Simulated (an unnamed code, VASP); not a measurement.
# Cross-check of AlGa3N4 between VASP and the unnamed code, part 2 of 3

Wanted: the spread between two codes on one cell, functional and k mesh. The cell is generated by rule, not measured, and may not be a known phase. The cell is taken from a series of runs on this material, whose earlier steps may have relaxed, scaled, displaced or heated it; both programs get it as it stands.

VASP 6.6.1 and the unnamed code.

So far: The starting structure; VASP: zone-centre phonons, LDA.

## 2. VASP: zone-centre phonons, LDA (continued)

Level of this step: LDA; plane waves and PAW (N, Al, Ga_d); invented cell (VASP).

From OUTCAR (step 2):

```text
ion  position               nearest neighbor table
   1  0.000  0.333  0.369-   5 1.88   8 1.92   7 1.93   7 1.93
   2  0.500  0.834  0.379-   8 1.92   8 1.92   7 1.92   6 1.93
   3  0.500  0.173  0.882-   5 1.89   5 1.89   6 1.94   7 1.94
   4  0.000  0.660  0.880-   5 1.88   6 1.93   6 1.93   8 1.93
   5  0.000  0.333  0.999-   4 1.88   1 1.88   3 1.89   3 1.89   7 3.12   7 3.12   8 3.12   6 3.13
                             6 3.13   8 3.13   7 3.13   7 3.13   6 3.14   6 3.14
   6  0.500  0.834  0.000-   4 1.93   4 1.93   2 1.93   3 1.94   5 3.13   5 3.13   5 3.14   5 3.14

  LATTYP: Found a simple monoclinic cell.
 ALAT       =     5.0974267276
 B/A-ratio  =     0.6151685023
 C/A-ratio  =     1.0646889341
 COS(beta)  =    -0.0006273926

 Subroutine GETGRP returns: Found  2 space group operations
 (whereof  2 operations were pure point group operations)

The static configuration has the point symmetry C_1h.

 Found     65 irreducible k-points:

   k-points           NKPTS =     65   k-points in BZ     NKDIM =     65   number of bands    NBANDS=     39

   dimension x,y,z NGX =    28 NGY =   48 NGZ =   42
   dimension x,y,z NGXF=    56 NGYF=   96 NGZF=   84

   ENCUT  =  600.0 eV  44.10 Ry    6.64 a.u.   6.26 10.84 10.18*2*pi/ulx,y,z

   NELECT =      62.0000    total number of electrons

 k-points in reciprocal lattice and weights: Automatic mesh
   0.00000000  0.00000000  0.00000000       0.005
   0.12500000  0.00000000  0.00000000       0.010
   0.25000000  0.00000000  0.00000000       0.010
   0.37500000  0.00000000  0.00000000       0.010
   0.50000000  0.00000000  0.00000000       0.005
   0.00000000  0.20000000  0.00000000       0.010
   0.12500000  0.20000000  0.00000000       0.020
   0.25000000  0.20000000  0.00000000       0.020
   0.37500000  0.20000000  0.00000000       0.020
[...]
0.37500000 -0.20000000  0.40000000       0.020
   0.50000000 -0.20000000  0.40000000       0.010

 average (electrostatic) potential at core
       1 -61.1180       2 -61.2795       3 -61.0247       4 -61.1398       5 -70.6434
       6 -64.1014       7 -64.0655       8 -64.0426

   1 f  =   21.569081 THz   135.522536 2PiTHz  719.467114 cm-1    89.202513 meV
             X         Y         Z           dx          dy          dz
      0.000000  1.805258  1.880238     0.000000    0.271167    0.254358
      1.567888  4.524354  1.932432    -0.000000   -0.298125   -0.121275
      1.567888  0.939095  4.495712    -0.000000    0.468507   -0.052018
      0.000000  3.581801  4.485161    -0.000000   -0.662935    0.133278
      0.000000  1.803665  5.093496     0.000000    0.113780   -0.239678
      1.567888  4.525159  0.000133     0.000000    0.011692    0.061550
      1.567888  0.913136  2.553257    -0.000000    0.000964    0.041201
      0.000000  3.609024  2.552335     0.000000    0.015805   -0.049690

   2 f  =   21.329593 THz   134.017786 2PiTHz  711.478645 cm-1    88.212070 meV
             X         Y         Z           dx          dy          dz
      0.000000  1.805258  1.880238     0.000000   -0.061497    0.628319
      1.567888  4.524354  1.932432    -0.000000    0.068034    0.425885
      1.567888  0.939095  4.495712    -0.000000   -0.041865   -0.437955
      0.000000  3.581801  4.485161    -0.000000    0.052142   -0.454130
      0.000000  1.803665  5.093496     0.000000   -0.004759   -0.104025
      1.567888  4.525159  0.000133     0.000000   -0.000861   -0.030031
      1.567888  0.913136  2.553257     0.000000    0.012017   -0.005314
      0.000000  3.609024  2.552335     0.000000   -0.015735    0.027400

   3 f  =   21.049083 THz   132.255286 2PiTHz  702.121816 cm-1    87.051971 meV
             X         Y         Z           dx          dy          dz
      0.000000  1.805258  1.880238    -0.000000    0.578337   -0.059877
      1.567888  4.524354  1.932432     0.000000   -0.652573    0.106880
      1.567888  0.939095  4.495712    -0.000000   -0.093597   -0.062241
      0.000000  3.581801  4.485161    -0.000000    0.345887   -0.069562
      0.000000  1.803665  5.093496     0.000000   -0.244401    0.090617
      1.567888  4.525159  0.000133     0.000000    0.042350   -0.024711
      1.567888  0.913136  2.553257     0.000000    0.063448    0.080751
      0.000000  3.609024  2.552335    -0.000000   -0.033541   -0.074412

   4 f  =   20.095994 THz   126.266852 2PiTHz  670.330192 cm-1    83.110314 meV
             X         Y         Z           dx          dy          dz
      0.000000  1.805258  1.880238     0.079569   -0.000000   -0.000000
      1.567888  4.524354  1.932432    -0.097746    0.000000   -0.000000
      1.567888  0.939095  4.495712    -0.832166    0.000000    0.000000
      0.000000  3.581801  4.485161     0.090123    0.000000    0.000000
      0.000000  1.803665  5.093496     0.531679   -0.000000    0.000000
      1.567888  4.525159  0.000133    -0.010724   -0.000000    0.000000
      1.567888  0.913136  2.553257    -0.005223   -0.000000   -0.000000
      0.000000  3.609024  2.552335     0.025840    0.000000    0.000000

   5 f  =   19.812923 THz   124.488264 2PiTHz  660.887961 cm-1    81.939627 meV
             X         Y         Z           dx          dy          dz
      0.000000  1.805258  1.880238    -0.000000    0.008957    0.447591
      1.567888  4.524354  1.932432    -0.000000   -0.025056   -0.493517
      1.567888  0.939095  4.495712    -0.000000   -0.373395   -0.272522
      0.000000  3.581801  4.485161    -0.000000    0.205445    0.496154
      0.000000  1.803665  5.093496     0.000000    0.140425   -0.112279
      1.567888  4.525159  0.000133     0.000000   -0.018788    0.025450
      1.567888  0.913136  2.553257     0.000000    0.094551    0.026783
      0.000000  3.609024  2.552335     0.000000   -0.080649   -0.061958

   6 f  =   19.175794 THz   120.485066 2PiTHz  639.635632 cm-1    79.304675 meV
             X         Y         Z           dx          dy          dz
      0.000000  1.805258  1.880238    -0.000000    0.062790   -0.325533
      1.567888  4.524354  1.932432     0.000000   -0.092994    0.290593
      1.567888  0.939095  4.495712    -0.000000   -0.437013   -0.403171
      0.000000  3.581801  4.485161    -0.000000   -0.375004    0.117622
      0.000000  1.803665  5.093496     0.000000    0.451847    0.262817
      1.567888  4.525159  0.000133    -0.000000    0.063854   -0.041581
      1.567888  0.913136  2.553257     0.000000   -0.012861    0.072045
      0.000000  3.609024  2.552335    -0.000000    0.045404   -0.050402

   7 f  =   18.396409 THz   115.588045 2PiTHz  613.638145 cm-1    76.081399 meV
             X         Y         Z           dx          dy          dz
      0.000000  1.805258  1.880238    -0.495144    0.000000    0.000000
      1.567888  4.524354  1.932432     0.727350    0.000000   -0.000000
      1.567888  0.939095  4.495712    -0.089626   -0.000000    0.000000
      0.000000  3.581801  4.485161    -0.335236   -0.000000   -0.000000
      0.000000  1.803665  5.093496     0.139126    0.000000   -0.000000
      1.567888  4.525159  0.000133     0.088379    0.000000    0.000000
      1.567888  0.913136  2.553257     0.148401   -0.000000   -0.000000
      0.000000  3.609024  2.552335    -0.237039   -0.000000    0.000000

   8 f  =   17.859639 THz   112.215421 2PiTHz  595.733432 cm-1    73.861499 meV
             X         Y         Z           dx          dy          dz
      0.000000  1.805258  1.880238     0.000000    0.067455    0.195931
      1.567888  4.524354  1.932432    -0.000000   -0.131164   -0.016418
      1.567888  0.939095  4.495712    -0.000000   -0.526007    0.621704
      0.000000  3.581801  4.485161    -0.000000   -0.196819   -0.284196
      0.000000  1.803665  5.093496    -0.000000    0.212586   -0.247560
      1.567888  4.525159  0.000133     0.000000    0.182629   -0.029683
      1.567888  0.913136  2.553257     0.000000    0.057985   -0.098950
      0.000000  3.609024  2.552335     0.000000   -0.020307    0.051026

   9 f  =   17.282741 THz   108.590664 2PiTHz  576.490183 cm-1    71.475641 meV
             X         Y         Z           dx          dy          dz
      0.000000  1.805258  1.880238     0.089439    0.000000    0.000000
      1.567888  4.524354  1.932432    -0.333022    0.000000    0.000000
      1.567888  0.939095  4.495712     0.001106   -0.000000    0.000000
      0.000000  3.581801  4.485161    -0.864278   -0.000000    0.000000
      0.000000  1.803665  5.093496     0.072158   -0.000000   -0.000000
      1.567888  4.525159  0.000133     0.321278    0.000000   -0.000000
      1.567888  0.913136  2.553257    -0.027966   -0.000000    0.000000
      0.000000  3.609024  2.552335     0.157832   -0.000000   -0.000000

  10 f  =   17.266978 THz   108.491624 2PiTHz  575.964396 cm-1    71.410452 meV
             X         Y         Z           dx          dy          dz
      0.000000  1.805258  1.880238     0.000000   -0.694111   -0.005858
      1.567888  4.524354  1.932432    -0.000000   -0.608992   -0.004993
      1.567888  0.939095  4.495712     0.000000    0.067649   -0.007787
      0.000000  3.581801  4.485161    -0.000000    0.046062   -0.007708
      0.000000  1.803665  5.093496     0.000000    0.050148    0.008892
      1.567888  4.525159  0.000133     0.000000   -0.021970    0.002251
      1.567888  0.913136  2.553257    -0.000000    0.258345   -0.007565
      0.000000  3.609024  2.552335     0.000000    0.265417    0.011579

  11 f  =   17.232289 THz   108.273665 2PiTHz  574.807287 cm-1    71.266989 meV
             X         Y         Z           dx          dy          dz
      0.000000  1.805258  1.880238    -0.788417    0.000000   -0.000000
      1.567888  4.524354  1.932432    -0.476677    0.000000   -0.000000
      1.567888  0.939095  4.495712     0.025904   -0.000000   -0.000000
      0.000000  3.581801  4.485161     0.121425   -0.000000   -0.000000
    [... 145 further lines ...]
      1.567888  0.913136  2.553257    -0.000000    0.038263   -0.486933
      0.000000  3.609024  2.552335    -0.000000    0.038344   -0.487119

 MACROSCOPIC STATIC DIELECTRIC TENSOR IONIC CONTRIBUTION
 ------------------------------------------------------
           3.866809    -0.000000     0.000000
          -0.000000     3.890703    -0.000739
           0.000000    -0.000739     4.712592
 ------------------------------------------------------

 ELASTIC MODULI CONTR FROM IONIC RELAXATION (kBar)
 Direction    XX          YY          ZZ          XY          YZ          ZX
 --------------------------------------------------------------------------------
 XX        -731.9118    327.8448    387.8238      0.0000     23.8032      0.0000
 YY         327.8448   -729.6697    384.7970     -0.0000    -26.9783     -0.0000
 ZZ         387.8238    384.7970   -749.0473     -0.0000     -1.2654     -0.0000
 XY           0.0000     -0.0000     -0.0000   -521.7513      0.0000     17.3784
 YZ          23.8032    -26.9783     -1.2654      0.0000   -191.9168      0.0000
 ZX           0.0000     -0.0000     -0.0000     17.3784      0.0000   -186.6709
 --------------------------------------------------------------------------------

 PIEZOELECTRIC TENSOR IONIC CONTR  for field in x, y, z        (C/m^2)
          XX          YY          ZZ          XY          YZ          ZX
  --------------------------------------------------------------------------------
  x     0.00000    -0.00000     0.00000     0.05992     0.00000    -0.79402
  y     0.05662    -0.06211    -0.00210     0.00000    -0.80500     0.00000
  z    -0.91559    -0.90960     1.76472     0.00000    -0.00061     0.00000
```

[end of part 2 of 3]

[Lines on the potential files, build, host, timing and source positions are cut from VASP's logs without a mark.]

[Logs are printed without paths, hosts, clocks, repeated set-up lines and the standing remarks that a program may print on its own settings, such as how far it seeks lower states.]

[Hosts, paths, dates, database ids (printed as entryN), source tags and the programs' standing remarks are cut or masked in the printed files.]

[VASP runs that did not converge can be left out without a line of their own.]
